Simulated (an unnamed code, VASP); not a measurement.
**ZrSnSe3S (1T-SnSe2 under 1T-ZrSSe, AB) in two plane-wave programs**

One calculation is typed for both programs; each brings its own data sets. How far apart do they land? The cell is taken from a series of runs on this material, whose earlier steps may have relaxed, scaled, displaced or heated it; both programs get it as it stands.

Method: plane waves, with VASP 6.6.1 beside it; PBE with D3(BJ), in the unnamed code.

### Step 1. Starting point

The cell holds 6 atoms: 3 Se, 1 Sn, 1 Zr and 1 S. Cell: a = 3.761 Å, b = 3.761 Å, c = 27.230 Å, α = 90.0°, β = 90.0°, γ = 120.0°. Vacuum lies along c.

As a file:

```cif
data_structure
_symmetry_space_group_name_H-M 'P 1'
_symmetry_Int_Tables_number 1
_cell_length_a 3.7612
_cell_length_b 3.7612
_cell_length_c 27.2297
_cell_angle_alpha 90.000
_cell_angle_beta 90.000
_cell_angle_gamma 120.000
_cell_volume 333.61
loop_
_atom_site_label
_atom_site_type_symbol
_atom_site_fract_x
_atom_site_fract_y
_atom_site_fract_z
_atom_site_occupancy
Se1 Se 0.66667 0.33333 0.33052 1
Se2 Se 0.33333 0.66667 0.44953 1
Se3 Se 0.00000 0.00000 0.55967 1
Sn4 Sn 0.00000 0.00000 0.38999 1
Zr5 Zr 0.33333 0.66667 0.61925 1
S6 S 0.66667 0.33333 0.66948 1
```

### Step 2. VASP: single point, PBE with D3(BJ)

With cell and atoms fixed, the geometry can't cause a difference; cores, projectors, grids and the points listed under the comparison can.

Lines of VASP's logs that name or quote its potential files are left out.

File INCAR:

```
SYSTEM = ZrSnSe3S
PREC = Accurate
ENCUT = 400
EDIFF = 1E-06
NELM = 120
ISMEAR = -1
SIGMA = 0.02585
LREAL = .FALSE.
ALGO = Normal
GGA = PE
IVDW = 12
NBANDS = 31
LASPH = .TRUE.
LORBIT = 11
LWAVE = .FALSE.
LCHARG = .FALSE.
ISIF = 2
LDIPOL = .TRUE.
IDIPOL = 3
DIPOL = 0.5 0.5 0.504
LVHAR = .TRUE.
GGA_COMPAT = .FALSE.
EFERMI = MIDGAP
NELMDL = -8
KPAR = 2
```

File POSCAR:

```
ZrSnSe3S
1.0
    3.7612395042      0.0000000000      0.0000000000
   -1.8806197521      3.2573289604      0.0000000000
    0.0000000000      0.0000000000     27.2296943338
Se Sn Zr S
3 1 1 1
Direct
    0.6666666667      0.3333333333      0.3305215215
    0.3333333333      0.6666666667      0.4495253419
    0.0000000000      0.0000000000      0.5596669454
    0.0000000000      0.0000000000      0.3899875729
    0.3333333333      0.6666666667      0.6192466140
    0.6666666667      0.3333333333      0.6694784785
```

File KPOINTS:

```
Automatic mesh
0
Gamma
12 12 1
0 0 0
```

Potentials, in the order of the species: Se, Sn_d, Zr_sv and S (PBE family, release 64).

Run with:

```console
mpirun -np 2 vasp_std
```

Numbers of over 12 decimals in the logs are rounded to 6 here.

Log:

```text
[banner, memory and clock lines left out]
running    2 mpi-ranks, on    1 nodes
 distrk:  each k-point on    1 cores,    2 groups
 distr:  one band on    1 cores,    1 groups

 POSCAR found type information on POSCAR SeSnZrS
 POSCAR found :  4 types and       6 ions
 LDA part: xc-table for (Slater+PW92), standard interpolation
 POSCAR, INCAR and KPOINTS ok, starting setup
 FFT: planning ... GRIDC
 FFT: planning ... GRID_SOFT
 FFT: planning ... GRID
 WAVECAR not read
 entering main loop
       N       E                     dE             d eps       ncg     rms          rms(c)
DAV:   1     0.427718832268E+03    0.42772E+03   -0.19219E+04  1314   0.115E+03
DAV:   2     0.163375649021E+02   -0.41138E+03   -0.40119E+03  1486   0.308E+02
DAV:   3    -0.314027559398E+02   -0.47740E+02   -0.47160E+02  1689   0.118E+02
DAV:   4    -0.342869196347E+02   -0.28842E+01   -0.28742E+01  1969   0.259E+01
DAV:   5    -0.344879807782E+02   -0.20106E+00   -0.20104E+00  1796   0.354E+00
DAV:   6    -0.344902436485E+02   -0.22629E-02   -0.22628E-02  1759   0.597E-01
DAV:   7    -0.344903254273E+02   -0.81779E-04   -0.81778E-04  1828   0.107E-01
DAV:   8    -0.344903294471E+02   -0.40197E-05   -0.40198E-05  1944   0.203E-02    0.150E+01
DAV:   9    -0.323324563872E+02    0.21579E+01   -0.66571E+00  1381   0.131E+01    0.716E+00
DAV:  10    -0.322790162704E+02    0.53440E-01   -0.94620E-01  1759   0.432E+00    0.284E+00
DAV:  11    -0.322833606313E+02   -0.43444E-02   -0.11901E-01  1493   0.185E+00    0.914E-01
DAV:  12    -0.322831381033E+02    0.22253E-03   -0.19427E-02  1530   0.855E-01    0.303E-01
DAV:  13    -0.322829494487E+02    0.18865E-03   -0.30497E-03  1782   0.262E-01    0.190E-01
DAV:  14    -0.322828101887E+02    0.13926E-03   -0.72133E-04  1572   0.149E-01    0.481E-02
[...]
DAV:  20    -0.322830796658E+02   -0.77132E-04   -0.73242E-06  1236   0.721E-03    0.304E-03
DAV:  21    -0.322830970119E+02   -0.17346E-04   -0.52112E-07  1029   0.313E-03    0.180E-03
DAV:  22    -0.322831121414E+02   -0.15130E-04   -0.70145E-07  1004   0.240E-03    0.761E-04
DAV:  23    -0.322831183243E+02   -0.61829E-05   -0.23824E-07   976   0.164E-03    0.562E-04
DAV:  24    -0.322831248187E+02   -0.64944E-05   -0.29466E-07   964   0.141E-03    0.318E-04
DAV:  25    -0.322831271140E+02   -0.22954E-05   -0.64006E-08   925   0.884E-04    0.226E-04
DAV:  26    -0.322831304303E+02   -0.33162E-05   -0.15570E-07   934   0.102E-03    0.138E-04
DAV:  27    -0.322831308073E+02   -0.37701E-06   -0.26963E-08   925   0.546E-04
   1 F= -.34134606E+02 E0= -.34134605E+02  d E =-.139524E-05
```

Parts of OUTCAR (step 2):

```text
ion  position               nearest neighbor table
   1  0.667  0.333  0.331-   4 2.71   4 2.71   4 2.71
   2  0.333  0.667  0.450-   4 2.71   4 2.71   4 2.71
   3  0.000  0.000  0.560-   5 2.71   5 2.71   5 2.71
   4  0.000  0.000  0.390-   1 2.71   1 2.71   1 2.71   2 2.71   2 2.71   2 2.71
   5  0.333  0.667  0.619-   6 2.57   6 2.57   6 2.57   3 2.71   3 2.71   3 2.71
   6  0.667  0.333  0.669-   5 2.57   5 2.57   5 2.57

  LATTYP: Found a hexagonal cell.
 ALAT       =     3.7612395042
 C/A-ratio  =     7.2395534247

 Subroutine GETGRP returns: Found  6 space group operations
 (whereof  6 operations were pure point group operations)

The static configuration has the point symmetry C_3v.

 Found     19 irreducible k-points:

   k-points           NKPTS =     19   k-points in BZ     NKDIM =     19   number of bands    NBANDS=     31

   dimension x,y,z NGX =    28 NGY =   28 NGZ =  180
   dimension x,y,z NGXF=    56 NGYF=   56 NGZF=  360

   ENCUT  =  400.0 eV  29.40 Ry    5.42 a.u.   6.13  6.13 44.40*2*pi/ulx,y,z

   NELECT =      50.0000    total number of electrons

 k-points in reciprocal lattice and weights: Automatic mesh
   0.00000000  0.00000000  0.00000000       0.007
   0.08333333  0.00000000  0.00000000       0.042
   0.16666667  0.00000000  0.00000000       0.042
   0.25000000 -0.00000000  0.00000000       0.042
   0.33333333  0.00000000  0.00000000       0.042
   0.41666667  0.00000000  0.00000000       0.042
   0.50000000 -0.00000000  0.00000000       0.021
   0.08333333  0.08333333  0.00000000       0.042
   0.16666667  0.08333333  0.00000000       0.083
[...]
0.33333333  0.25000000  0.00000000       0.083
   0.33333333  0.33333333  0.00000000       0.014

 dipolmoment           0.000000      0.000000     -0.008960 electrons x Angstroem

 average (electrostatic) potential at core
       1 -58.7119       2 -58.7447       3 -58.6320       4-108.0358       5 -85.6385
       6 -92.1928

 E-fermi :  -0.9096

 k-point     1 :       0.0000    0.0000    0.0000
  band No.  band energies     occupation
    ...
     21      -1.6530      2.00000
     22      -1.4100      2.00000
     23      -1.4100      2.00000
     24      -1.2312      1.99999
     25      -1.2312      1.99999
     26      -0.0932      0.00000
     27      -0.0932      0.00000
     28       0.5591      0.00000
     29       0.9201      0.00000
     30       2.0636      0.00000
    ...

 k-point     2 :       0.0833    0.0000    0.0000
  band No.  band energies     occupation
    ...
     21      -1.8875      2.00000
     22      -1.8467      2.00000
     23      -1.6254      2.00000
     24      -1.5349      2.00000
     25      -1.1896      1.99996
     26      -0.0145      0.00000
     27       0.1662      0.00000
     28       0.8064      0.00000
     29       1.1391      0.00000
     30       2.5091      0.00000
    ...

 k-point     3 :       0.1667    0.0000    0.0000
  band No.  band energies     occupation
    ...
     21      -2.4932      2.00000
     22      -2.3253      2.00000
     23      -2.0012      2.00000
     24      -1.6250      2.00000
     25      -1.2181      1.99999
     26      -0.0716      0.00000
     27       0.6311      0.00000
     28       1.0643      0.00000
     29       1.2678      0.00000
     30       2.5559      0.00000
    ...

 Edisp (eV)   -1.85148

  Total      -0.01260    -0.01260     0.01706    -0.00000     0.00000     0.00000
  in kB      -0.06053    -0.06053     0.08194    -0.00000     0.00000     0.00000
  external pressure =       -0.01 kB  Pullay stress =        0.00 kB

  energy-cutoff  :      400.00
  volume of cell :      333.61
      direct lattice vectors                 reciprocal lattice vectors
     3.761239504  0.000000000  0.000000000     0.265869801  0.153500001  0.000000000
    -1.880619752  3.257328960  0.000000000     0.000000000  0.307000003  0.000000000
     0.000000000  0.000000000 27.229694334     0.000000000  0.000000000  0.036724613

 POSITION                                       TOTAL-FORCE (eV/Angst)
 -----------------------------------------------------------------------------------
      1.88062      1.08578      9.00000        -0.000000      0.000000     -0.014628
     -0.00000      2.17155     12.24044        -0.000000      0.000000      0.014897
      0.00000      0.00000     15.23956         0.000000     -0.000000     -0.015895
      0.00000      0.00000     10.61924         0.000000     -0.000000     -0.001438
     -0.00000      2.17155     16.86190        -0.000000      0.000000      0.004394
      1.88062      1.08578     18.22969         0.000000     -0.000000      0.012670
 -----------------------------------------------------------------------------------
    total drift:                                0.000000     -0.000000     -0.000252

  FREE ENERGIE OF THE ION-ELECTRON SYSTEM (eV)
  ---------------------------------------------------
  free  energy   TOTEN  =       -34.1346061601 eV

  energy  without entropy=      -34.1346047649  energy(sigma->0) =      -34.13460546

 vacuum level on the upper side and lower side of the slab         4.497         4.629

 total charge
# of ion       s       p       d       tot
------------------------------------------
    1        1.484   2.314   0.027   3.825
    2        1.487   2.311   0.028   3.826
    3        1.466   2.389   0.028   3.883
    4        1.058   1.028  10.103  12.189
    5        2.169   6.012   1.438   9.618
    6        1.341   2.418   0.000   3.759
--------------------------------------------------
tot          9.005  16.472  11.624  37.101

[... 3 further parts left out ...]
```

[end of part 1 of 2]

[Lines on the potential files, build, host, timing and source positions are cut from VASP's logs without a mark.]

[Logs are printed without paths, hosts, clocks, repeated set-up lines and the standing remarks that a program may print on its own settings, such as how far it seeks lower states.]

[Hosts, paths, dates, database ids (printed as entryN), source tags and the programs' standing remarks are cut or masked in the printed files.]

[VASP runs that did not converge can be left out without a line of their own.]
